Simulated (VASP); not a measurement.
Given:

```xyz
2
Lattice="0.0000 2.8395 2.8395 2.8395 0.0000 2.8395 2.8395 2.8395 0.0000" Properties=species:S:1:pos:R:3 pbc="T T T"
Na     0.0000     0.0000     0.0000
Cl     2.8395     2.8395     2.8395
```

Level of theory: PBE GGA, VASP's PBE PAW potentials (set 64) (plane waves; VASP). Run with 480 eV cut-off, 8×8×8 Γ-centred mesh, Gaussian smearing of 0.050 eV, potentials Na_pv Cl.

Stress in GPa, positive for a compressed cell; the cube axes lie along x, y and z, and the ions stay on their sites.

| strain | σxx | σyy | σzz |
|---|---|---|---|
| none | 0.13 | 0.13 | 0.13 |
| εxx = -1.0 %, εyy = -1.0 % | 0.79 | 0.79 | 0.38 |
| εxx = -1.5 % | 0.95 | 0.31 | 0.31 |
| εxx = +2.0 % | -0.74 | -0.10 | -0.10 |

Task: Fit C11 and C12 to these rows, and predict the stress for εyy = +3.0 %, εzz = +3.0 %.

Result: Least squares on Δσ_i = −C11 ε_i − C12 (ε_j + ε_k) over all components shown gives C11 = 49 GPa and C12 = 12 GPa, and so σxx, σyy, σzz = -0.62, -1.71, -1.71 GPa. The run gave -0.55, -1.37, -1.37 GPa; the difference holds the non-linear terms and numerical noise.

Left out are shears, moved atoms, failed runs and, from the fit, strains over 2.5 %.

The compound is NaCl in the rock salt structure.
